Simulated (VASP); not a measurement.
Method: PBEsol GGA, VASP's PBE PAW potentials (set 64) (plane waves; VASP).

VASP ran on this input.

**INCAR**
```
# general
SYSTEM   = SnO
PREC     = Accurate
ENCUT    = 520
LREAL    = F
LASPH    = T

# electronic loop
EDIFF    = 1E-7
NELM     = 100
ALGO     = Normal
LMAXMIX  = 4

# smearing
ISMEAR   = 0
SIGMA    = 0.01

# functional
GGA      = PS

# ions
ISIF     = 2

# output
LWAVE    = F
LCHARG   = F

# other
LCALCPOL = T
DIPOL    = 0.123 0.137 0.151
```

POSCAR:
```
SnO
3.3198420
  0.9999999051   0.0000000000   0.0000000000
  0.0000000000   1.7174827562   0.0000000000
  0.0000000000   0.0000000000   1.1487052180
Sn O
2 2
Cart
  0.0000000000   0.4046667312   0.6643762618
  0.4999999525   1.3128160250   0.0900236528
  0.0000000000   1.5148402278   0.7715052607
  0.4999999525   0.2026425284   0.1971526517
```

**KPOINTS**
```
Automatic mesh
0
Gamma
8 5 7
0 0 0
```

POTCAR, in this order: Sn_d O (PBE.64 set). Program: vasp_std.

The resulting files:

File OSZICAR:
```
       N       E                     dE             d eps       ncg     rms          rms(c)
DAV:   1     0.416669725938E+03    0.41667E+03   -0.21164E+04  2912   0.254E+03
DAV:   2     0.355008906698E+02   -0.38117E+03   -0.37524E+03  3064   0.583E+02
DAV:   3    -0.244482308360E+02   -0.59949E+02   -0.59153E+02  3464   0.201E+02
DAV:   4    -0.268886221912E+02   -0.24404E+01   -0.24377E+01  3256   0.455E+01
DAV:   5    -0.269571635813E+02   -0.68541E-01   -0.68527E-01  3696   0.780E+00    0.109E+01
DAV:   6    -0.236111887733E+02    0.33460E+01   -0.25344E+01  4440   0.561E+01    0.528E+00
DAV:   7    -0.234842973902E+02    0.12689E+00   -0.26568E+00  3408   0.105E+01    0.258E+00
DAV:   8    -0.234583131834E+02    0.25984E-01   -0.56703E-01  3568   0.511E+00    0.905E-01
DAV:   9    -0.234376947297E+02    0.20618E-01   -0.12323E-01  4816   0.321E+00    0.234E-01
DAV:  10    -0.234393699473E+02   -0.16752E-02   -0.18432E-02  3960   0.119E+00    0.198E-01
DAV:  11    -0.234385518474E+02    0.81810E-03   -0.49576E-03  4496   0.582E-01    0.230E-02
DAV:  12    -0.234385945803E+02   -0.42733E-04   -0.43974E-04  3128   0.143E-01    0.327E-02
DAV:  13    -0.234385879036E+02    0.66767E-05   -0.22187E-05  4560   0.426E-02    0.193E-02
DAV:  14    -0.234385856748E+02    0.22288E-05   -0.28949E-06  3200   0.124E-02    0.101E-02
DAV:  15    -0.234385843608E+02    0.13140E-05   -0.35035E-06  2880   0.152E-02    0.116E-03
DAV:  16    -0.234385844617E+02   -0.10092E-06   -0.21808E-07  2264   0.474E-03    0.928E-04
DAV:  17    -0.234385844930E+02   -0.31283E-07   -0.42776E-08  1688   0.194E-03
   1 F= -.23438584E+02 E0= -.23438584E+02  d E =-.385568E-30
```

OUTCAR:
```
------------------------ aborting loop because EDIFF is reached ----------------------------------------
  FORCE on cell =-STRESS in cart. coord.  units (eV):
  Direction    XX          YY          ZZ          XY          YZ          ZX
  --------------------------------------------------------------------------------------
  Total       -2.0917432      0.8141431     -4.2546017      0.0000000      0.0000000      0.0000000
  in kB      -46.4264809     18.0699996    -94.4313748      0.0000000      0.0000000      0.0000000
  external PRESSURE =     -40.9292854 kB  Pullay stress =       0.0000000 kB
  volume of cell :       72.19
      direct lattice vectors                 reciprocal lattice vectors
     3.319841685  0.000000000  0.000000000     0.301219183  0.000000000  0.000000000
     0.000000000  5.701771388  0.000000000     0.000000000  0.175384092  0.000000000
     0.000000000  0.000000000  3.813519828     0.000000000  0.000000000  0.262224938
 POSITION                                       TOTAL-FORCE (eV/Angst)
 -----------------------------------------------------------------------------------
      0.00000      1.34343      2.20562         0.000000     -0.283237     -0.801565
      1.65992      4.35834      0.29886         0.000000      0.283237     -0.801565
      0.00000      5.02903      2.56128         0.000000     -1.021606      0.801565
      1.65992      0.67274      0.65452         0.000000      1.021606      0.801565
 -----------------------------------------------------------------------------------
    total drift:                                0.000000      0.000000     -0.000028
  FREE ENERGIE OF THE ION-ELECTRON SYSTEM (eV)
  ---------------------------------------------------
  free  energy   TOTEN  =       -23.4385844930 eV

  energy  without entropy=      -23.4385844930  energy(sigma->0) =      -23.43858449

            Ionic dipole moment: p[ion]=(    16.86480   -31.24571     8.44281 ) |e| Angst

 Total electronic dipole moment: p[elc]=(     0.00000    -0.00000    -3.43400 ) |e| Angst
```
(Selected blocks of OUTCAR.)

Without a dispersion term in the relaxation, distances and binding between the weakly bound layers, chains or molecules are unreliable, and so is what depends on them.

The structure comes from a computed database's SnO entry (Pmn2_1); how it stands against other phases isn't given here. It was relaxed first, which changed the volume by -10 %. The atoms were then moved halfway towards a centrosymmetric arrangement in the fixed cell, as one point on a path for the polarization, so this isn't the relaxed structure and the forces are large.
